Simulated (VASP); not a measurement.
TiRuN2:

```xyz
4
Lattice="2.6935 0.0000 0.0000 0.0000 2.6935 0.0000 0.0000 0.0000 6.2489" Properties=species:S:1:pos:R:3 pbc="T T T"
Ti    1.3468    1.3468    0.0000
Ru    1.3468    1.3468    3.1244
N     0.0000    0.0000    4.6610
N     0.0000    0.0000    1.5879
```

The cell was built by a generator and needn't be a form met in nature.

* Program: VASP 6.6.1
* Task: relaxation of cell and atoms
* Functional: PBE
* Potentials or basis: VASP PAW PBE potentials, release 64 (Ti_sv, Ru_pv, N)
* Cutoff: 520 eV
* k mesh: 6 × 6 × 3
* Occupations: gaussian, width 0.15 eV
* Spin: no spin polarisation

At the start: pressure -30.7 GPa; volume 11.33 Å³/atom.

Task: Where does the relaxation end?

Result: Over 11 steps the energy falls by 443.2 meV/atom and the volume is 9.36 Å³/atom (-17.4 %); space group P4/mmm (No. 123, to 0.05 Å).

The path:
```
step  energy change (eV)  largest force (eV/Å)  pressure (GPa)  volume (Å³)
   1              0.0000                0.1024          -30.74        45.34
   2             -0.8214                0.6712           61.20        32.12
   3             -1.6575                0.2714            6.60        36.70
   4             -1.6615                0.2738            7.29        36.54
   5             -1.6617                0.2815            8.79        36.35
   6             -1.7247                0.2847           -1.21        37.70
   7             -1.7655                0.2670            1.94        37.19
   8             -1.7701                0.1098           -1.35        37.71
   9             -1.7709                0.1428           -1.18        37.58
  10             -1.7709                0.1547           -1.02        37.55
  11             -1.7729                0.0412            0.02        37.44
```

Final structure:
```cif
data_structure
_symmetry_space_group_name_H-M 'P 1'
_symmetry_Int_Tables_number 1
_cell_length_a 2.6669
_cell_length_b 2.6669
_cell_length_c 5.2635
_cell_angle_alpha 90.000
_cell_angle_beta 90.000
_cell_angle_gamma 90.000
_cell_volume 37.44
loop_
_atom_site_label
_atom_site_type_symbol
_atom_site_fract_x
_atom_site_fract_y
_atom_site_fract_z
_atom_site_occupancy
Ti1 Ti 0.50000 0.50000 0.00000 1
Ru1 Ru 0.50000 0.50000 0.50000 1
N1 N 0.00000 0.00000 0.75102 1
N2 N 0.00000 0.00000 0.24898 1
```

Caveat: the k mesh is coarse (spacing up to 0.39 Å⁻¹), so the values aren't converged; the volume moved by over 15 % at a fixed basis, so the end points are rough; the relaxation stopped at a loose force limit of 0.08 eV/Å, so its end isn't a converged minimum.

Cost: the PBE cell relaxation behind this (4 atoms in its input) took 48 s of wall time on one MPI rank of Intel Xeon 6975P-C (Granite Rapids). Command: `mpirun -np 1 vasp_std > vasp.out`. The host was shared, so the time is rough.
